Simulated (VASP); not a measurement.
A convergence study with VASP on ZrIn (space group P4/mmm): one setting is varied, all else stays as given below, so the limit is that of these other settings.

```
CELL_PARAMETERS angstrom
      3.15258     0.00000     0.00000
      0.00000     3.15258     0.00000
      0.00000     0.00000     4.47103
ATOMIC_POSITIONS crystal
  Zr 0.00000 0.00000 0.00000
  In 0.50000 0.50000 0.50000
```

Calculation: PBEsol GGA, VASP's PBE PAW potentials (set 64) (plane waves; VASP). The tightest run used: 550 eV cut-off, 21×21×15 Γ-centred mesh, first-order Methfessel-Paxton smearing of 0.10 eV, potentials Zr_sv In_d.

The reference is 21×21×15 mesh, which took about 3 core-minutes. Costs are core time on shared hosts, one run each; read them as rough ratios.

Problem. Of the settings 2×2×1 mesh; 3×3×2 mesh; 4×4×3 mesh; 5×5×3 mesh; 6×6×4 mesh; 7×7×5 mesh; 8×8×6 mesh; 9×9×6 mesh; 10×10×7 mesh; 11×11×8 mesh; 12×12×8 mesh; 13×13×9 mesh; 14×14×10 mesh; 15×15×10 mesh; 16×16×11 mesh; 17×17×12 mesh; 18×18×12 mesh; 19×19×13 mesh; 20×20×14 mesh; 21×21×15 mesh, which is the lowest that keeps the difference from the reference in E (eV/atom) within 0.005 from there on, and what does it cost?

Solution. 9×9×6 mesh; its cost over the reference is about 1/6.
| setting | difference in E (eV/atom) | cost over the reference |
|---|---|---|
| 2×2×1 mesh | 0.1386 | about 1/40 |
| 3×3×2 mesh | 0.0041 | about 1/30 |
| 4×4×3 mesh | 0.0428 | about 1/30 |
| 5×5×3 mesh | 0.0423 | about 1/30 |
| 6×6×4 mesh | 0.0122 | about 1/10 |
| 7×7×5 mesh | 0.0117 | about 1/10 |
| 8×8×6 mesh | 0.0053 | about 1/10 |
| 9×9×6 mesh | 0.0011 | about 1/6 |
| 10×10×7 mesh | 0.0030 | about 1/7 |
| 11×11×8 mesh | 0.0028 | about 1/7 |
| 12×12×8 mesh | 0.0008 | about 1/5 |
| 13×13×9 mesh | 0.0018 | about 1/4 |
| 14×14×10 mesh | 0.0011 | about 1/3 |
| 15×15×10 mesh | 0.0011 | about 1/2 |
| 16×16×11 mesh | 0.0012 | about 1/2 |
| 17×17×12 mesh | 0.0003 | within a factor of 2 |
| 18×18×12 mesh | 0.0005 | within a factor of 2 |
| 19×19×13 mesh | 0.0003 | within a factor of 2 |
| 20×20×14 mesh | 0.0001 | within a factor of 2 |
| 21×21×15 mesh | 0.0000 | reference |

Left out are rungs that failed or repeat a setting and relaxations that didn't move; long series are thinned to 24 rows.

The structure comes from a computed database's ZrIn entry (P4/mmm); how it stands against other phases isn't given here. The cell was not relaxed at this level. The electron count is odd and the run is not spin-polarised, which forces a metal.
